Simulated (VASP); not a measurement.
These are PBE GGA, VASP's PBE PAW potentials (set 64) (plane waves; VASP) values and carry that method's errors.

Input for VASP

KPOINTS:
```
K-points
0
Gamma
 11 11 3
```

**INCAR**
```
ALGO=Normal
EDIFF=1E-6
ENCUT=300
GGA=PE
ISIF=2
ISMEAR=0
ISPIN=2
LASPH=.TRUE.
LCHARG=.FALSE.
LMAXMIX=6
LORBIT=11
LREAL=.FALSE.
LWAVE=.FALSE.
NELM=100
PREC=Accurate
SIGMA=0.1
SYSTEM=Nd
```

### POSCAR
```
Nd
11.8183050
  0.3117910733   0.0000000000   0.0000000000
 -0.1558955366   0.2700189240   0.0000000000
  0.0000000000   0.0000000000   1.0000000000
Nd
4
Cartesian
  0.0000000000   0.0000000000   0.0000000000
  0.0000000000   0.0000000000   0.5000000000
 -0.0000001559   0.1800127060   0.2500000000
  0.1558956925   0.0900062180   0.7500000000
```

POTCAR, in this order: Nd (PBE.64 set). Program: vasp_std. The INCAR's line for the spin-polarised start is left out here.

The run wrote:

File OSZICAR:
```
...
DAV:  12    -0.344337061983E+02   -0.27854E-01   -0.17335E+00  9842   0.780E+00    0.705E+01
DAV:  13    -0.349853663980E+02   -0.55166E+00   -0.89080E-01  9984   0.402E+00    0.720E+01
DAV:  14    -0.358387266185E+02   -0.85336E+00   -0.76028E-01  9713   0.360E+00    0.739E+01
DAV:  15    -0.299238644985E+02    0.59149E+01   -0.49681E+00  8888   0.135E+01    0.592E+01
DAV:  16    -0.246222332922E+02    0.53016E+01   -0.12446E+01  9112   0.164E+01    0.290E+01
DAV:  17    -0.242942673029E+02    0.32797E+00   -0.46197E+00  9962   0.110E+01    0.184E+01
DAV:  18    -0.242977586366E+02   -0.34913E-02   -0.26624E+00  9968   0.652E+00    0.130E+01
DAV:  19    -0.243384177359E+02   -0.40659E-01   -0.34210E+00  9712   0.881E+00    0.149E+01
DAV:  20    -0.245168903528E+02   -0.17847E+00   -0.15010E+00  9968   0.580E+00    0.142E+01
DAV:  21    -0.246669845375E+02   -0.15009E+00   -0.10937E+00  9705   0.400E+00    0.131E+01
DAV:  22    -0.246792104575E+02   -0.12226E-01   -0.62164E-01  9800   0.252E+00    0.134E+01
DAV:  23    -0.246287704603E+02    0.50440E-01   -0.34876E-01  9793   0.191E+00    0.140E+01
DAV:  24    -0.246333888727E+02   -0.46184E-02   -0.26893E-01  9576   0.167E+00    0.143E+01
DAV:  25    -0.246128291187E+02    0.20560E-01   -0.18631E-01  9896   0.148E+00    0.143E+01
DAV:  26    -0.246189306223E+02   -0.61015E-02   -0.12900E-01  9680   0.851E-01    0.144E+01
DAV:  27    -0.245316062341E+02    0.87324E-01   -0.47190E-01  9402   0.308E+00    0.135E+01
DAV:  28    -0.246532112955E+02   -0.12161E+00   -0.44431E-01  9666   0.320E+00    0.109E+01
DAV:  29    -0.246670566994E+02   -0.13845E-01   -0.15351E-01  9608   0.139E+00    0.109E+01
DAV:  30    -0.246148357198E+02    0.52221E-01   -0.33308E-01  9360   0.274E+00    0.103E+01
DAV:  31    -0.246551650588E+02   -0.40329E-01   -0.10989E-01  9485   0.122E+00    0.107E+01
DAV:  32    -0.246800946949E+02   -0.24930E-01   -0.75658E-02  9744   0.769E-01    0.105E+01
DAV:  33    -0.246308312816E+02    0.49263E-01   -0.10170E-01  9576   0.122E+00    0.121E+01
DAV:  34    -0.248388612555E+02   -0.20803E+00   -0.22967E-01  9120   0.210E+00    0.142E+01
DAV:  35    -0.249783544888E+02   -0.13949E+00   -0.35288E-01  9624   0.289E+00    0.155E+01
DAV:  36    -0.250002411170E+02   -0.21887E-01   -0.17403E-01  9616   0.174E+00    0.155E+01
DAV:  37    -0.249662772741E+02    0.33964E-01   -0.15326E-01  9048   0.162E+00    0.155E+01
DAV:  38    -0.249307048251E+02    0.35572E-01   -0.15797E-01  9600   0.187E+00    0.145E+01
DAV:  39    -0.248901065881E+02    0.40598E-01   -0.15055E-01  9984   0.190E+00    0.126E+01
DAV:  40    -0.249078622970E+02   -0.17756E-01   -0.10051E-01  9953   0.119E+00    0.111E+01
DAV:  41    -0.249416659679E+02   -0.33804E-01   -0.64159E-02  9792   0.709E-01    0.109E+01
DAV:  42    -0.249570479730E+02   -0.15382E-01   -0.49884E-02  9744   0.507E-01    0.107E+01
DAV:  43    -0.249788227676E+02   -0.21775E-01   -0.54539E-02  9328   0.647E-01    0.110E+01
DAV:  44    -0.249828169826E+02   -0.39942E-02   -0.76342E-02  8624   0.114E+00    0.111E+01
DAV:  45    -0.250035633461E+02   -0.20746E-01   -0.41020E-02  9696   0.545E-01    0.111E+01
DAV:  46    -0.250095176143E+02   -0.59543E-02   -0.26503E-02  9928   0.277E-01    0.111E+01
DAV:  47    -0.250042738939E+02    0.52437E-02   -0.23013E-02  9880   0.371E-01    0.112E+01
DAV:  48    -0.250148411492E+02   -0.10567E-01   -0.19753E-02  9280   0.401E-01    0.116E+01
DAV:  49    -0.250112309193E+02    0.36102E-02   -0.38557E-02  9304   0.777E-01    0.120E+01
DAV:  50    -0.250122621103E+02   -0.10312E-02   -0.59234E-02  8760   0.144E+00    0.123E+01
DAV:  51    -0.249995885640E+02    0.12674E-01   -0.42250E-02  9568   0.970E-01    0.124E+01
DAV:  52    -0.249603422384E+02    0.39246E-01   -0.69767E-02  9248   0.129E+00    0.134E+01
DAV:  53    -0.249405667067E+02    0.19776E-01   -0.47567E-02  9601   0.826E-01    0.133E+01
DAV:  54    -0.249480714967E+02   -0.75048E-02   -0.28900E-02  9296   0.629E-01    0.128E+01
DAV:  55    -0.249612787458E+02   -0.13207E-01   -0.24207E-02  9264   0.680E-01    0.120E+01
DAV:  56    -0.249597429503E+02    0.15358E-02   -0.23826E-01  8632   0.352E+00    0.959E+00
DAV:  57    -0.249862521478E+02   -0.26509E-01   -0.46734E-02  9695   0.126E+00    0.941E+00
DAV:  58    -0.250016603411E+02   -0.15408E-01   -0.21741E-02  9704   0.471E-01    0.934E+00
DAV:  59    -0.250087064950E+02   -0.70462E-02   -0.11997E-02  9628   0.289E-01    0.924E+00
DAV:  60    -0.250127582363E+02   -0.40517E-02   -0.75961E-03  9576   0.188E-01    0.919E+00
DAV:  61    -0.250283339268E+02   -0.15576E-01   -0.70311E-03  9348   0.485E-01    0.953E+00
DAV:  62    -0.250365777851E+02   -0.82439E-02   -0.55929E-03  9960   0.287E-01    0.996E+00
DAV:  63    -0.250335554669E+02    0.30223E-02   -0.26751E-03  9245   0.162E-01    0.985E+00
DAV:  64    -0.250358915747E+02   -0.23361E-02   -0.27350E-03  9496   0.108E-01    0.986E+00
DAV:  65    -0.250383177848E+02   -0.24262E-02   -0.20572E-03  8194   0.902E-02    0.987E+00
DAV:  66    -0.249075973080E+02    0.13072E+00   -0.29060E-01  9528   0.415E+00    0.405E+00
DAV:  67    -0.247759320425E+02    0.13167E+00   -0.56667E-02  9553   0.179E+00    0.437E+00
DAV:  68    -0.247690698833E+02    0.68622E-02   -0.22868E-02  9696   0.771E-01    0.509E+00
DAV:  69    -0.247195401335E+02    0.49530E-01   -0.77396E-02  9025   0.155E+00    0.709E+00
DAV:  70    -0.246418245269E+02    0.77716E-01   -0.47379E-02  9424   0.115E+00    0.825E+00
DAV:  71    -0.252008748097E+02   -0.55905E+00   -0.20422E+00  8912   0.732E+00    0.140E+01
DAV:  72    -0.251804693757E+02    0.20405E-01   -0.55884E-01  9597   0.495E+00    0.132E+01
DAV:  73    -0.252089853580E+02   -0.28516E-01   -0.17149E-01  9817   0.176E+00    0.136E+01
DAV:  74    -0.252166787709E+02   -0.76934E-02   -0.80368E-02  9946   0.832E-01    0.138E+01
DAV:  75    -0.252249884638E+02   -0.83097E-02   -0.41242E-02  9616   0.489E-01    0.139E+01
DAV:  76    -0.248856686098E+02    0.33932E+00   -0.51843E-01  8968   0.480E+00    0.860E+00
DAV:  77    -0.248863312800E+02   -0.66267E-03   -0.17869E-01  9599   0.314E+00    0.856E+00
DAV:  78    -0.247877761765E+02    0.98555E-01   -0.14837E-01  9136   0.216E+00    0.820E+00
DAV:  79    -0.246315907606E+02    0.15619E+00   -0.10653E-01  9276   0.171E+00    0.819E+00
DAV:  80    -0.249167906494E+02   -0.28520E+00   -0.81878E-02  9123   0.273E+00    0.709E+00
DAV:  81    -0.249737543154E+02   -0.56964E-01   -0.12801E+00  8873   0.875E+00    0.655E+00
DAV:  82    -0.249537214566E+02    0.20033E-01   -0.41970E-01  9491   0.395E+00    0.490E+00
DAV:  83    -0.249326327977E+02    0.21089E-01   -0.55967E-01  9433   0.318E+00    0.563E+00
DAV:  84    -0.251023234517E+02   -0.16969E+00   -0.42037E-01  9920   0.239E+00    0.548E+00
DAV:  85    -0.251702386860E+02   -0.67915E-01   -0.97307E-01  8953   0.269E+00    0.736E+00
DAV:  86    -0.252315749098E+02   -0.61336E-01   -0.22177E+00  8819   0.467E+00    0.797E+00
DAV:  87    -0.254416263654E+02   -0.21005E+00   -0.11911E+00  9837   0.304E+00    0.902E+00
DAV:  88    -0.255277071991E+02   -0.86081E-01   -0.63329E-01  9711   0.187E+00    0.910E+00
DAV:  89    -0.255166037461E+02    0.11103E-01   -0.30713E-01  9715   0.123E+00    0.957E+00
DAV:  90    -0.255378818999E+02   -0.21278E-01   -0.16585E-01  9132   0.101E+00    0.984E+00
DAV:  91    -0.253545864662E+02    0.18330E+00   -0.63026E-01  8544   0.489E+00    0.836E+00
DAV:  92    -0.254884447126E+02   -0.13386E+00   -0.11945E-01  9566   0.213E+00    0.831E+00
DAV:  93    -0.255073927650E+02   -0.18948E-01   -0.62693E-02  9520   0.721E-01    0.830E+00
DAV:  94    -0.255193732575E+02   -0.11980E-01   -0.56378E-02  9224   0.761E-01    0.790E+00
DAV:  95    -0.254923365441E+02    0.27037E-01   -0.63697E-02  9040   0.107E+00    0.750E+00
DAV:  96    -0.254781292449E+02    0.14207E-01   -0.47041E-02  9657   0.948E-01    0.750E+00
DAV:  97    -0.254767681481E+02    0.13611E-02   -0.32241E-02  9602   0.353E-01    0.751E+00
DAV:  98    -0.254661399492E+02    0.10628E-01   -0.22206E-02  9608   0.620E-01    0.740E+00
DAV:  99    -0.254420690610E+02    0.24071E-01   -0.21325E-02  9642   0.523E-01    0.740E+00
DAV: 100    -0.255166198728E+02   -0.74551E-01   -0.50243E-02  8980   0.186E+00
   1 F= -.25516620E+02 E0= -.25486228E+02  d E =-.607834E-01  mag=    16.0355
```

### OUTCAR
```
------------------------ aborting loop EDIFF was not reached (unconverged)  ----------------------------
  FORCE on cell =-STRESS in cart. coord.  units (eV):
  Direction    XX          YY          ZZ          XY          YZ          ZX
  --------------------------------------------------------------------------------------
  Total       36.9429696     36.9429515     31.7190654      0.0000000     -0.0000000      0.0000000
  in kB      425.9110661    425.9108576    365.6853013      0.0000000     -0.0000000      0.0000000
  external PRESSURE =     405.8357417 kB  Pullay stress =       0.0000000 kB
  volume of cell :      138.97
      direct lattice vectors                 reciprocal lattice vectors
     3.684842000  0.000000000  0.000000000     0.271382057  0.156682542  0.000000000
    -1.842421000  3.191166000  0.000000000     0.000000000  0.313365083  0.000000000
     0.000000000  0.000000000 11.818305000     0.000000000  0.000000000  0.084614503
 POSITION                                       TOTAL-FORCE (eV/Angst)
 -----------------------------------------------------------------------------------
      0.00000      0.00000      0.00000        -0.000000      0.000000      0.000000
      0.00000      0.00000      5.90915        -0.000000      0.000000      0.000000
     -0.00000      2.12745      2.95458         0.000000      0.000000     -0.000000
      1.84242      1.06372      8.86373        -0.000000     -0.000000     -0.000000
 -----------------------------------------------------------------------------------
    total drift:                               -0.000000     -0.000000      0.000000
  FREE ENERGIE OF THE ION-ELECTRON SYSTEM (eV)
  ---------------------------------------------------
  free  energy   TOTEN  =       -25.5166198728 eV

  energy  without entropy=      -25.4558364785  energy(sigma->0) =      -25.48622818

 total charge

# of ion       s       p       d       f       tot
--------------------------------------------------
    1        2.011   5.352   0.523   3.578  11.463
    2        2.011   5.352   0.523   3.578  11.463
    3        2.014   5.349   0.506   3.161  11.030
    4        2.014   5.349   0.506   3.161  11.030
--------------------------------------------------
tot          8.049  21.402   2.056  13.478  44.985

 magnetization (x)

# of ion       s       p       d       f       tot
--------------------------------------------------
    1       -0.006  -0.071   0.221   3.556   3.699
    2       -0.006  -0.071   0.221   3.556   3.699
    3       -0.008  -0.073   0.149   3.138   3.205
    4       -0.008  -0.073   0.149   3.138   3.205
--------------------------------------------------
tot         -0.029  -0.289   0.740  13.388  13.810
```
(Selected blocks of OUTCAR.)

File stdout:
```
...
 -----------------------------------------------------------------------------
|                                                                             |
|           W    W    AA    RRRRR   N    N  II  N    N   GGGG   !!!           |
|           W    W   A  A   R    R  NN   N  II  NN   N  G    G  !!!           |
|           W    W  A    A  R    R  N N  N  II  N N  N  G       !!!           |
|           W WW W  AAAAAA  RRRRR   N  N N  II  N  N N  G  GGG   !            |
|           WW  WW  A    A  R   R   N   NN  II  N   NN  G    G                |
|           W    W  A    A  R    R  N    N  II  N    N   GGGG   !!!           |
|                                                                             |
|     The electronic self-consistency was not achieved in the given           |
|     number of steps (NELM). The forces and other quantities evaluated       |
|     might not be reliable so examine the results carefully. If you find     |
|     spurious results, we suggest increasing NELM, if you were close to      |
|     convergence or switching to a different ALGO or adjusting the           |
|     density mixing parameters otherwise.                                    |
|                                                                             |
 -----------------------------------------------------------------------------

 -----------------------------------------------------------------------------
|                                                                             |
|           W    W    AA    RRRRR   N    N  II  N    N   GGGG   !!!           |
|           W    W   A  A   R    R  NN   N  II  NN   N  G    G  !!!           |
|           W    W  A    A  R    R  N N  N  II  N N  N  G       !!!           |
|           W WW W  AAAAAA  RRRRR   N  N N  II  N  N N  G  GGG   !            |
|           WW  WW  A    A  R   R   N   NN  II  N   NN  G    G                |
|           W    W  A    A  R    R  N    N  II  N    N   GGGG   !!!           |
|                                                                             |
|     Your highest band is occupied at some k-points! Unless you are          |
|     performing a calculation for an insulator or semiconductor, without     |
|     unoccupied bands, you have included TOO FEW BANDS!! Please increase     |
|     the parameter NBANDS in file INCAR to ensure that the highest band      |
|     is unoccupied at all k-points. It is always recommended to include      |
|     a few unoccupied bands to accelerate the convergence of                 |
|     molecular-dynamics runs (even for insulators or semiconductors),        |
|     since the presence of unoccupied bands improves wavefunction            |
|     prediction and helps to suppress 'band-crossings'.                      |
|                                                                             |
 -----------------------------------------------------------------------------

   1 F= -.25516620E+02 E0= -.25486228E+02  d E =-.607834E-01  mag=    16.0355
```

The run did not converge; its last values are not results.

At this cut-off the stress carries a Pulay error, which pulls relaxed volumes low.  The run has a spin-polarised start.

The structure comes from a computed database's Nd entry; how it stands against other phases isn't given here. The cell was not relaxed at this level. The run is one of a series of settings (SIGMA = 0.1, KPOINTS 11×11×3 Γ-centred mesh against the base run), some of them coarse on purpose. VASP warned that the highest band is occupied, so more bands are needed.
